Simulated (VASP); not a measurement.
Data:

```
HfS2
1.0
    1.82014    -3.15257     0.00000
    1.82014     3.15257     0.00000
    0.00000     0.00000     6.09846
Hf S
1 2
Direct
  0.00000   0.00000   0.00000
  0.33333   0.66667   0.23428
  0.66667   0.33333   0.76572
```

All values below come from r2SCAN meta-GGA, VASP's PBE PAW potentials (set 64) (plane waves; VASP). Run with 400 eV cut-off, 8×8×4 Γ-centred mesh, tetrahedra with Blöchl corrections, potentials Hf_pv S.

The path is coarsely sampled, so an indirect gap can come out somewhat too large. Unless said otherwise, spin-orbit coupling is left out, though it shifts the bands of the heavy elements here.

What does the run give for the energy per atom (σ→0), band gap (over mesh and band path) with the smallest direct gap where there is one?

The band gap (over mesh and band path) is 1.55 eV, the smallest direct gap (over mesh and band path) is 2.33 eV and the energy per atom (σ→0) is -2143.2 kJ/mol-atom.

The absolute energy has meaning only against runs of the same code, potentials and settings.

The compound is HfS2 in the 1T layered structure. It was relaxed first.
